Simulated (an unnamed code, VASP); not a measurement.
# TaCu3Se3O in two plane-wave programs, part 2 of 2

One calculation is typed for both programs; each brings its own data sets. How far apart do they land? The cell is invented: As first built, before any earlier steps moved the atoms or strained the cell (in the runner's words): O for S in the TaCu3Se3S structure of space group R3m. It may not be a known or stable phase. The cell is taken from a series of runs on this material, whose earlier steps may have relaxed, scaled, displaced or heated it; both programs get it as it stands.

VASP 6.6.1 and the unnamed code.

So far: The structure; VASP: single point, LDA, pair 1; the unnamed code: single point, LDA, pair 1; Comparison.

### 5. VASP: single point, LDA, pair 2

Level of this step: LDA, no spin polarisation; plane waves and PAW (Ta_pv, Cu, Se, O); invented cell (VASP).

A single point takes one fixed geometry, so differences don't come from the geometry; what else differs is listed under the comparison.

Input file INCAR:

```
SYSTEM = TaCu3Se3O
PREC = Accurate
ENCUT = 520
EDIFF = 1E-06
NELM = 120
ISMEAR = 0
SIGMA = 0.01
LREAL = .FALSE.
ALGO = Normal
GGA = PW92
NBANDS = 42
LASPH = .TRUE.
LORBIT = 11
LWAVE = .FALSE.
LCHARG = .FALSE.
ISIF = 2
GGA_COMPAT = .FALSE.
EFERMI = MIDGAP
KPAR = 2
```

Input file POSCAR:

```
TaCu3Se3O
1.0
    3.8250604630      2.2083996880      3.3674563690
   -3.8250604630      2.2083996880      3.3674563690
    0.0000000000     -4.4167993760      3.3674563690
Ta Cu Se O
1 3 3 1
Direct
    0.0080445965      0.0080445965      0.0080445965
    0.5066333046      0.0059878575      0.0059878575
    0.0059878575      0.5066333046      0.0059878575
    0.0059878575      0.0059878575      0.5066333046
    0.7526769112      0.7526769112      0.2772356020
    0.7526769112      0.2772356020      0.7526769112
    0.2772356020      0.7526769112      0.7526769112
    0.1907559595      0.1907559595      0.1907559595
```

Input file KPOINTS:

```
Automatic mesh
0
Gamma
4 4 4
0 0 0
```

The projector-augmented-wave data sets are Ta_pv, Cu, Se and O (LDA family, release 64).

Started as:

```
$ mpirun -np 2 vasp_std
```

Numbers of over 12 decimals in the logs are rounded to 6 here.

Output:

```text
[banner, memory and clock lines left out]
running    2 mpi-ranks, on    1 nodes
[...]
[... a notice as in an earlier step ...]

 LDA part: xc-table for (Slater(with rela. corr.)+PW92), standard interpolation
 POSCAR, INCAR and KPOINTS ok, starting setup
[...]
entering main loop
       N       E                     dE             d eps       ncg     rms          rms(c)
DAV:   1     0.676501547572E+03    0.67650E+03   -0.29857E+04  1092   0.184E+03
DAV:   2     0.531952237420E+02   -0.62331E+03   -0.60135E+03  1126   0.434E+02
DAV:   3    -0.472785611612E+02   -0.10047E+03   -0.97776E+02  1598   0.192E+02
[... 1 cycle as in an earlier step ...]
DAV:   5    -0.548284743508E+02   -0.10514E+00   -0.10464E+00  1760   0.796E+00    0.275E+01
DAV:   6    -0.530313453468E+02    0.17971E+01   -0.59990E+01  1504   0.129E+02    0.161E+01
DAV:   7    -0.496554031621E+02    0.33759E+01   -0.17543E+01  1590   0.109E+02    0.864E+00
DAV:   8    -0.499641271339E+02   -0.30872E+00   -0.51200E+00  1336   0.102E+01    0.355E+00
[...]
DAV:  15    -0.498308290086E+02   -0.23018E-05   -0.41314E-05  1944   0.113E-01    0.118E-02
DAV:  16    -0.498308280414E+02    0.96722E-06   -0.10227E-05  1672   0.399E-02    0.228E-03
DAV:  17    -0.498308281779E+02   -0.13655E-06   -0.19715E-06   892   0.120E-02
   1 F= -.49830828E+02 E0= -.49830828E+02  d E =0.000000E+00
```

From OUTCAR (step 5):

```text
  Total       -4.1002079     -4.1002079     -3.5612012      0.0000000      0.0000000      0.0000000
  in kB      -38.4899413    -38.4899413    -33.4301156      0.0000000      0.0000000      0.0000000
  external PRESSURE =     -36.8033327 kB  Pullay stress =       0.0000000 kB

 POSITION                                       TOTAL-FORCE (eV/Angst)
 -----------------------------------------------------------------------------------
      0.00000      0.00000      0.08127        -0.000000     -0.000000     -0.066840
      1.91500      1.10563      1.74639        -0.003966     -0.002290     -0.066853
     -1.91500      1.10563      1.74639         0.003966     -0.002290     -0.066853
      0.00000     -2.21125      1.74639        -0.000000      0.004579     -0.066853
      0.00000      2.09993      6.00279        -0.000000      0.197922      0.085971
      1.81859     -1.04996      6.00279         0.171405     -0.098961      0.085971
     -1.81859     -1.04996      6.00279        -0.171405     -0.098961      0.085971
      0.00000      0.00000      1.92709        -0.000000     -0.000000      0.009485
 -----------------------------------------------------------------------------------
    total drift:                               -0.000000     -0.000000      0.002661

  FREE ENERGIE OF THE ION-ELECTRON SYSTEM (eV)
  ---------------------------------------------------
  free  energy   TOTEN  =       -49.8308281779 eV

  energy  without entropy=      -49.8308281779  energy(sigma->0) =      -49.83082818

[... 1 part as in an earlier step ...]

[... 2 further parts left out ...]
[key lines of the parts left out:]
E-fermi :   3.2390
```

The run ends at a pressure of -3.68 GPa, with forces up to 0.22 eV/Å.

### 6. The unnamed code: single point, LDA, pair 2

The same cell, functional (in two slightly different forms) and mesh now go to the unnamed code, which takes its cutoff from its data sets.

The cell is taken from a series of runs on this material, whose earlier steps may have relaxed, scaled, displaced or heated it; both programs get it as it stands.

Input file input.yaml:

```yaml
crystal:
  lattice:
    - [3.825060463, 2.208399688, 3.367456369]
    - [-3.825060463, 2.208399688, 3.367456369]
    - [0.0, -4.416799376, 3.367456369]
  atoms:
    - { symbol: Ta, position: [1.0080445965, 1.0080445965, 1.0080445965] }
    - { symbol: Cu, position: [0.5066333046, 0.0059878575, 0.0059878575] }
    - { symbol: Cu, position: [0.0059878575, 0.5066333046, 0.0059878575] }
    - { symbol: Cu, position: [0.0059878575, 0.0059878575, 0.5066333046] }
    - { symbol: Se, position: [0.7526769112, 0.7526769112, 0.277235602] }
    - { symbol: Se, position: [0.7526769112, 0.277235602, 0.7526769112] }
    - { symbol: Se, position: [0.277235602, 0.7526769112, 0.7526769112] }
    - { symbol: O, position: [0.1907559595, 0.1907559595, 0.1907559595] }
kpoints:
  mp_grid: { grid: [4, 4, 4] }
  band_path: { path: [VBM, CBM], npoints: 30 }
scf:
  occupations: { method: fixed }
hamiltonian:
  xc: lda
output:
  eigenvalues: true
```

Started as:

```
$ dft run input.yaml --threads 2 --pin off --max-ram 4096MiB --backend cpu --events-out ev --progress --plain --runs-dir out
```

Output:

```text
[...]
Crystal: 8 atoms, lattice volume = 170.675 Å³
Basis set: ecut = 420 eV, 3335 PW (Γ)
Bands: 75, of which v1, the nominal top of the filled ones, is band 62 counted from 1 (61 counted from 0)
Symmetry: 6 space group operations
[...]
k-points: 13 of 64 (time reversal used)
[...]
--- Band table (eV; the first three rows and the last of 13) ---
  k-point 0: bands = [... 58 lower, 6.5783, 7.3076, 7.3076, 7.5827, 8.9801, 9.7274, 9.8465, 9.8465, ... 9 higher]
  k-point 1: bands = [... 58 lower, 6.5422, 6.9719, 7.1423, 7.4156, 9.3485, 10.0829, 10.1297, 10.2416, ... 9 higher]
  k-point 2: bands = [... 58 lower, 6.5842, 6.6352, 6.9520, 7.3605, 9.3927, 10.2203, 10.4234, 10.6823, ... 9 higher]
  k-point 12: bands = [... 58 lower, 6.1633, 7.6802, 7.6802, 7.9555, 10.0086, 10.0086, 10.1019, 10.9479, ... 9 higher]
[key lines of the parts left out:]
SCF converged after 10 iterations
Free energy (F): -46056.913698 eV
Fermi energy:    7.955502 eV
```

Wall time 54 s (2 threads of Arm Neoverse V2, shared host); peak memory 0.57 GiB.

### 7. Differences

What differs besides the data sets and the points named for the pairs above, as far as they apply: the data sets hold 124 valence electrons in the unnamed code (on its default PAW (the set named soft_2) files) and 68 in VASP. Total energies have different zeros and are not compared.

The two programs side by side:

```csv
quantity,unnamed code,VASP,difference
gap on the k mesh (eV),1.025,1.070,-0.046
```

A gap on the mesh is an upper bound, since the band edges may lie between its points; neither run holds spin-orbit coupling, which can move the band edges of a compound of Ta.

### 8. VASP: single point, r2SCAN

With cell and atoms fixed, the geometry can't cause a difference; cores, projectors, grids and the points listed under the comparison can.

Input file INCAR:

```
SYSTEM = TaCu3Se3O
PREC = Accurate
ENCUT = 580
EDIFF = 1E-06
NELM = 120
ISMEAR = 0
SIGMA = 0.01
LREAL = .FALSE.
ALGO = Normal
METAGGA = R2SCAN
LASPH = .TRUE.
NBANDS = 42
LORBIT = 11
LWAVE = .FALSE.
LCHARG = .FALSE.
ISIF = 2
GGA_COMPAT = .FALSE.
EFERMI = MIDGAP
LMIXTAU = .TRUE.
KPAR = 2
```

Input file POSCAR:

```
TaCu3Se3O
1.0
    5.5540867050      0.0000000000      0.0000000000
    0.2855022110      5.5467438750      0.0000000000
    0.2855022110      0.2711847810      5.5401106870
Ta Cu Se O
1 3 3 1
Direct
    0.0080445965      0.0080445965      0.0080445965
    0.0059878575      0.0059878575      0.5066333046
    0.5066333046      0.0059878575      0.0059878575
    0.0059878575      0.5066333046      0.0059878575
    0.7526769112      0.2772356020      0.7526769112
    0.2772356020      0.7526769112      0.7526769112
    0.7526769112      0.7526769112      0.2772356020
    0.1907559595      0.1907559595      0.1907559595
```

KPOINTS is that of step 5.

Potentials, in the order of the species: Ta_pv, Cu, Se and O (PBE family, release 64).

Started as:

```
$ mpirun -np 2 vasp_std
```

Output:

```text
[banner, memory and clock lines left out]
running    2 mpi-ranks, on    1 nodes
[...]
[... a notice as in an earlier step ...]

 LDA part: xc-table for (None), standard interpolation
 POSCAR, INCAR and KPOINTS ok, starting setup
[...]
entering main loop
       N       E                     dE             d eps       ncg     rms          rms(c)
DAV:   1     0.617599966965E+03    0.61760E+03   -0.32653E+04  1092   0.204E+03
DAV:   2    -0.352579921825E+02   -0.65286E+03   -0.63135E+03  1108   0.467E+02
DAV:   3    -0.145865921337E+03   -0.11061E+03   -0.10738E+03  1630   0.206E+02
DAV:   4    -0.154199414562E+03   -0.83335E+01   -0.82399E+01  1768   0.583E+01
[...]
DAV:  18    -0.135928131529E+03   -0.12346E-04   -0.36368E-05  1672   0.590E-02    0.795E-03
DAV:  19    -0.135928134168E+03   -0.26390E-05   -0.71009E-06  1456   0.269E-02    0.331E-03
DAV:  20    -0.135928134940E+03   -0.77255E-06   -0.25334E-06   956   0.139E-02
   1 F= -.13592813E+03 E0= -.13592813E+03  d E =0.000000E+00
```

Hardware: 2 MPI ranks of Intel Xeon Platinum 8259CL at 2.50GHz (Skylake/Cascade Lake), shared host.

Parts of OUTCAR (step 8):

```text
  Total        0.3597482      0.3464048      0.3349273      0.1296181      0.1172389      0.1234286
  in kB        3.3770697      3.2518108      3.1440676      1.2167661      1.1005581      1.1586630
  external PRESSURE =       3.2576494 kB  Pullay stress =       0.0000000 kB

 POSITION                                       TOTAL-FORCE (eV/Angst)
 -----------------------------------------------------------------------------------
      0.04927      0.04680      0.04457        -0.140500     -0.133454     -0.127081
      0.17961      0.17060      2.80680         0.008261      0.007847      0.011079
      2.81730      0.03484      0.03317         0.011859      0.007662      0.007296
      0.17961      2.81179      0.03317         0.008261      0.011449      0.007296
      4.47448      1.74187      4.16991        -0.019383      0.016975     -0.019264
      1.96957      4.37902      4.16991         0.015956     -0.020230     -0.019264
      4.47448      4.25009      1.53592        -0.019383     -0.018411      0.017897
      1.16840      1.10980      1.05681         0.134927      0.128161      0.122041
 -----------------------------------------------------------------------------------
    total drift:                                0.017142      0.016282      0.015503

  FREE ENERGIE OF THE ION-ELECTRON SYSTEM (eV)
  ---------------------------------------------------
  free  energy   TOTEN  =      -135.9281349404 eV

  energy  without entropy=     -135.9281349404  energy(sigma->0) =     -135.92813494

[... 1 part as in an earlier step ...]

[... 2 further parts left out ...]
[key lines of the parts left out:]
E-fermi :   3.4176
```

The run ends at a pressure of 0.33 GPa, with forces up to 0.23 eV/Å.

### 9. The unnamed code: single point, r2SCAN

The same cell, functional and mesh now go to the unnamed code, which takes its cutoff from its data sets.

The cell is taken from a series of runs on this material, whose earlier steps may have relaxed, scaled, displaced or heated it; both programs get it as it stands.

Input file input.yaml:

```yaml
crystal:
  lattice:
    - [5.554086705, 0.0, 0.0]
    - [0.285502211, 5.546743875, 0.0]
    - [0.285502211, 0.271184781, 5.540110687]
  atoms:
    - { symbol: Ta, position: [0.0080445965, 0.0080445965, 0.0080445965] }
    - { symbol: Cu, position: [0.0059878575, 0.0059878575, 0.5066333046] }
    - { symbol: Cu, position: [0.5066333046, 0.0059878575, 0.0059878575] }
    - { symbol: Cu, position: [0.0059878575, 0.5066333046, 0.0059878575] }
    - { symbol: Se, position: [0.7526769112, 0.277235602, 0.7526769112] }
    - { symbol: Se, position: [0.277235602, 0.7526769112, 0.7526769112] }
    - { symbol: Se, position: [0.7526769112, 0.7526769112, 0.277235602] }
    - { symbol: O, position: [0.1907559595, 0.1907559595, 0.1907559595] }
kpoints:
  mp_grid: { grid: [4, 4, 4] }
scf:
  occupations: { method: fixed }
hamiltonian:
  xc: r2scan
output:
  eigenvalues: true
  transmission: { leads: [[0, 0]], kmesh: [8, 8], e_range: [0.77, 0.78], de: 0.05 }
```

Started as:

```
$ dft run input.yaml --threads 2 --pin off --max-ram 4096MiB --backend cpu --events-out ev --progress --plain --runs-dir out
```

Output:

```text
[...]
Crystal: 8 atoms, lattice volume = 170.675 Å³
Basis set: ecut = 500 eV, 4333 PW (Γ), exchange–correlation on 180×180×180 points (64 copies of the dense FFT grid, shifted against one another)
Bands: 75, of which v1, the nominal top of the filled ones, is band 62 counted from 1 (61 counted from 0)
Symmetry: 6 space group operations
[...]
k-points: 13 of 64 (time reversal used)
[...]
energies   : 1 from 0.770000 to 0.770000 eV about the Fermi level; the leads are filled to 0.768965 eV, and channels, transmission and decay are at 0.770000 eV
[...]
channels       : 0.000000e0 a spin
    conductance    : none, crystal 0 has no channel at the energies, or these end too early or step too widely for 300 K: set another output.transmission.e_range or a lower de, or, where they end at an eighth of basis.ecutwfc, a higher one
    slowest decay  : 0.2117 /Å at (0.0000, 0.0000)
[key lines of the parts left out:]
SCF converged after 10 iterations
Free energy (F): -46844.309779 eV
Fermi energy:    8.085377 eV
```

Run time: 1.9 min. Hardware: 2 threads of Arm Neoverse V2, shared host; peak memory 1.7 GiB.

### 10. Comparison

What differs besides the data sets and the points named for the pairs above, as far as they apply: VASP keeps PBE cores, the unnamed code makes them for the functional; the data sets hold 124 valence electrons in the unnamed code (on its default PAW (the set named soft_2) files) and 68 in VASP; the cutoff is 500 eV in the unnamed code and 580 eV in VASP. Total energies have different zeros and are not compared.

Compared:

```csv
quantity,unnamed code,VASP,difference
gap on the k mesh (eV),1.538,1.556,-0.018
```

A gap on the mesh is an upper bound, since the band edges may lie between its points; neither run holds spin-orbit coupling, which can move the band edges of a compound of Ta.

### 11. Results

```
difference in gap on the k mesh (single point, LDA, pair 1) : -0.046 eV
difference in gap on the k mesh (single point, LDA, pair 2) : -0.046 eV
difference in gap on the k mesh (single point, r2SCAN)      : -0.018 eV
```

In words: The difference in gap on the k mesh is -0.046 eV (single point, LDA, pair 1), within the 0.08 eV picked in this series as the mark of a large difference. The data sets hold unlike numbers of valence electrons (124 in the unnamed code and 68 in VASP), so part of the differences may come from the potentials. 1 further pair of this series is not shown here. How closely two codes agree says nothing of how well the functional describes the real material.

[Lines on the potential files, build, host, timing and source positions are cut from VASP's logs without a mark.]

[Logs are printed without paths, hosts, clocks, repeated set-up lines and the standing remarks that a program may print on its own settings, such as how far it seeks lower states.]

[Hosts, paths, dates, database ids (printed as entryN), source tags and the programs' standing remarks are cut or masked in the printed files.]

[VASP runs that did not converge can be left out without a line of their own.]
